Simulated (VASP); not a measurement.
# LiSc (Pm-3m) in VASP: vibrations by perturbation theory with PBEsol

Aim: the vibrations by perturbation theory of LiSc with PBEsol.

All numbers are computed with VASP 6.6.1; they aren't measurements. Logs are shortened: lines on timing, memory, paths and dates and some standing lists are left out, and cuts for length are marked.

### 1 The cell of the first run

It takes space group Pm-3m (No. 221, cubic). The conventional cell has a = 3.485 Å, b = 3.485 Å, c = 3.485 Å, α = 90.00°, β = 90.00°, γ = 90.00°. Sc (site symmetry m-3m) has 8 Li at 3.02 Å and 6 Sc at 3.48 Å within 4.0 Å. Li (site symmetry m-3m) has 8 Sc at 3.02 Å and 6 Li at 3.48 Å within 4.0 Å.

### 2 Vibrations by perturbation theory, PBEsol (21.16 Å³/atom)

Input file INCAR:

```
SYSTEM = LiSc
PREC     = Accurate       ! precision mode
ENCUT    = 520            ! plane-wave cutoff, eV
EDIFF    = 1E-8           ! SCF threshold, eV
ISMEAR   = 1              ! smearing method
SIGMA    = 0.2            ! smearing width, eV
LREAL    = .FALSE.        ! projectors in reciprocal space
LASPH    = .TRUE.         ! aspherical terms in the spheres
NELM     = 60             ! most SCF steps
ALGO     = Normal         ! electronic algorithm
ISIF     = 2              ! what is computed and relaxed
LWAVE    = .FALSE.        ! write WAVECAR
LCHARG   = .FALSE.        ! write CHGCAR
GGA      = PS             ! functional
IBRION   = 8              ! ionic algorithm
NSW      = 1              ! ionic steps
```

Input file KPOINTS:

```
regular mesh
0
G
  12 12 12
  0 0 0
```

Input file POSCAR:

```
LiSc
1.0
    3.4846940753      0.0000000000      0.0000000000
    0.0000000000      3.4846940753      0.0000000000
    0.0000000000      0.0000000000      3.4846940753
Sc Li
1 1
Direct
    0.5000000000      0.5000000000      0.5000000000
    0.0000000000      0.0000000000      0.0000000000
```

Potentials or basis: VASP PAW PBE potentials, release 64 (Sc_sv, Li_sv).

Run with:

```console
cat potpaw_PBE.64/Sc_sv/POTCAR potpaw_PBE.64/Li_sv/POTCAR > POTCAR
mpirun -np 1 vasp_std > vasp.out
```

OUTCAR:

```text
SYSTEM = LiSc
   PREC = Accurate
   ENCUT = 520
   EDIFF = 1E-8
   ISMEAR = 1
   LREAL = .FALSE.
   LASPH = .TRUE.
   NELM = 60
   ISIF = 2
   GGA = PS
   IBRION = 8
   NSW = 1

 ion  position               nearest neighbor table
   1  0.500  0.500  0.500-
   2  0.000  0.000  0.000-

  LATTYP: Found a simple cubic cell.
 ALAT       =     3.4846940753

  Lattice vectors:

 A1 = (   3.4846940753,   0.0000000000,   0.0000000000)
 A2 = (   0.0000000000,   3.4846940753,   0.0000000000)
 A3 = (   0.0000000000,   0.0000000000,   3.4846940753)

Analysis of symmetry for initial positions (statically):
=====================================================================
 Subroutine PRICEL returns:
 Original cell was already a primitive cell.

 Routine SETGRP: Setting up the symmetry group for a
 simple cubic supercell.

 Subroutine GETGRP returns: Found 48 space group operations
 (whereof 48 operations were pure point group operations)
 out of a pool of 48 trial point group operations.

The static configuration has the point symmetry O_h .

Analysis of symmetry for dynamics (positions and initial velocities):
=====================================================================
 Subroutine PRICEL returns:
 Original cell was already a primitive cell.

 Routine SETGRP: Setting up the symmetry group for a
 simple cubic supercell.

 Subroutine GETGRP returns: Found 48 space group operations
 (whereof 48 operations were pure point group operations)
 out of a pool of 48 trial point group operations.

The dynamic configuration has the point symmetry O_h .

 Subroutine INISYM returns: Found 48 space group operations
 (whereof 48 operations are pure point group operations),
 and found     1 'primitive' translations

----------------------------------------------------------------------------------------

[... 496 lines left out ...]
  external PRESSURE =     -10.8399603 kB  Pullay stress =       0.0000000 kB

 VOLUME and BASIS-vectors are now :
 -----------------------------------------------------------------------------
  energy-cutoff  :      520.00
  volume of cell :       42.31
      direct lattice vectors                 reciprocal lattice vectors
     3.484694075  0.000000000  0.000000000     0.286969237  0.000000000  0.000000000
     0.000000000  3.484694075  0.000000000     0.000000000  0.286969237  0.000000000
     0.000000000  0.000000000  3.484694075     0.000000000  0.000000000  0.286969237

 POSITION                                       TOTAL-FORCE (eV/Angst)
 -----------------------------------------------------------------------------------
      1.74235      1.74235      1.74235         0.000000      0.000000      0.000000
      0.00000      0.00000      0.00000         0.000000      0.000000      0.000000
 -----------------------------------------------------------------------------------
    total drift:                                0.000000      0.000000      0.000000

  FREE ENERGIE OF THE ION-ELECTRON SYSTEM (eV)
  ---------------------------------------------------
  free  energy   TOTEN  =        -8.1042059833 eV

  energy  without entropy=       -8.1032360289  energy(sigma->0) =       -8.10388267

[... ionic steps 2 to 3 ...]

--------------------------------------- Ionic step        4  -------------------------------------------

------------------------ aborting loop because EDIFF is reached ----------------------------------------

[... ionic steps 5 to 6 ...]

--------------------------------------- Ionic step        7  -------------------------------------------

 Free energy of the ion-electron system (eV)
  ---------------------------------------------------
  ---------------------------------------------------
  free energy    TOTEN  =        -0.18926748 eV

  energy without entropy =       -0.18926748

------------------------ aborting loop because EDIFF is reached ----------------------------------------

 INTERNAL STRAIN TENSOR  FOR ION    2  DIRECTION 1   (eV/Angst):
 -----------------------------------------------------------------------------
     0.03927  0.00000 -0.00000
     0.00000 -0.00995  0.00000
    -0.00000  0.00000 -0.00995

 INTERNAL STRAIN TENSOR FOR ION    2 for displacements in x,y,z  (eV/Angst):
          X           Y           Z          XY          YZ          ZX
  --------------------------------------------------------------------------------
  x     0.00000     0.00000     0.00000     0.00000     0.00000     0.00000
  y     0.00000     0.00000     0.00000     0.00000     0.00000     0.00000
  z     0.00000     0.00000     0.00000     0.00000     0.00000     0.00000

 SECOND DERIVATIVES (NOT SYMMETRIZED)
 ------------------------------------
               1X          1Y          1Z          2X          2Y          2Z
  1X    -2.796196   -0.000000   -0.000000    2.796196    0.000000    0.000000
  1Y    -0.000000   -2.796196    0.000000    0.000000    2.796196   -0.000000
  1Z     0.000000   -0.000000   -2.796196   -0.000000    0.000000    2.796196
  2X     2.900868    0.000000    0.000000   -2.900868   -0.000000   -0.000000
  2Y     0.000000    2.900868   -0.000000   -0.000000   -2.900868    0.000000
  2Z    -0.000000   -0.000000    2.900868    0.000000    0.000000   -2.900868

 Eigenvectors and eigenvalues of the dynamical matrix
 ----------------------------------------------------

   1 f  =   10.786245 THz    67.771977 2PiTHz  359.790409 cm-1    44.608305 meV
             X         Y         Z           dx          dy          dz
      1.742347  1.742347  1.742347     0.068734    0.354920    0.000000
      0.000000  0.000000  0.000000    -0.177268   -0.915360    0.000000
[... 21 lines left out ...]
   6 f/i=    0.066800 THz     0.419716 2PiTHz    2.228204 cm-1     0.276262 meV
             X         Y         Z           dx          dy          dz
      1.742347  1.742347  1.742347    -0.179998    0.372080    0.835742
      0.000000  0.000000  0.000000    -0.069792    0.144270    0.324050

--------------------------------------------------------------------------------------------------------

 ELASTIC MODULI CONTR FROM IONIC RELAXATION (kBar)
 Direction    XX          YY          ZZ          XY          YZ          ZX
 --------------------------------------------------------------------------------
 XX           0.0000      0.0000      0.0000      0.0000      0.0000      0.0000
 YY           0.0000      0.0000      0.0000      0.0000      0.0000      0.0000
 ZZ           0.0000      0.0000      0.0000      0.0000      0.0000      0.0000
 XY           0.0000      0.0000      0.0000      0.0000      0.0000      0.0000
 YZ           0.0000      0.0000      0.0000      0.0000      0.0000      0.0000
 ZX           0.0000      0.0000      0.0000      0.0000      0.0000      0.0000
 --------------------------------------------------------------------------------
```

stdout:

```text
POSCAR found type information on POSCAR ScLi
 POSCAR found :  2 types and       2 ions
 scaLAPACK will be used
 -----------------------------------------------------------------------------
|                                                                             |
|                                                                             |
|     You enforced a specific xc type in the INCAR file but a different       |
|     I HOPE YOU KNOW WHAT YOU ARE DOING!                                     |
|                                                                             |
 -----------------------------------------------------------------------------

 LDA part: xc-table for (Slater+PW92), standard interpolation
 POSCAR, INCAR and KPOINTS ok, starting setup
 FFT: planning ... GRIDC
 FFT: planning ... GRID_SOFT
 FFT: planning ... GRID
 WAVECAR not read
 entering main loop
 Linear response reoptimize wavefunctions to high precision
 Linear response DOF=           2
 Linear response progress:
 first order change of Fermi-energy  -0.41179E-03
 force on displaced ion       1 direction 1 :  -2.796   0.000  -0.000
 Linear response progress:
 first order change of Fermi-energy   0.14066E-03
 force on displaced ion       2 direction 1 :  -2.901   0.000   0.000
 Linear response finished
```

Wall time 8.6 min (1 thread of Intel Xeon Platinum 8259CL at 2.50GHz (Skylake/Cascade Lake), shared host); peak memory 0.36 GiB.

What came out:

```yaml
Highest_phonon_frequency_at_Γ: 360 cm⁻¹
```

Phonon frequencies in cm⁻¹ (negative: imaginary):
| q point | frequencies |
| --- | --- |
| (0.000, 0.000, 0.000) | -2 -2 -2 360 360 360 |

Caveat: the cell stands under pressure or tension, which shifts response properties; the cutoff is under 1.25 times the usual one of these potentials, so pressure, stress and relaxed cells hold a basis-set (Pulay) error; the PAW data sets were made with another functional, which shifts forces and pressure a little.
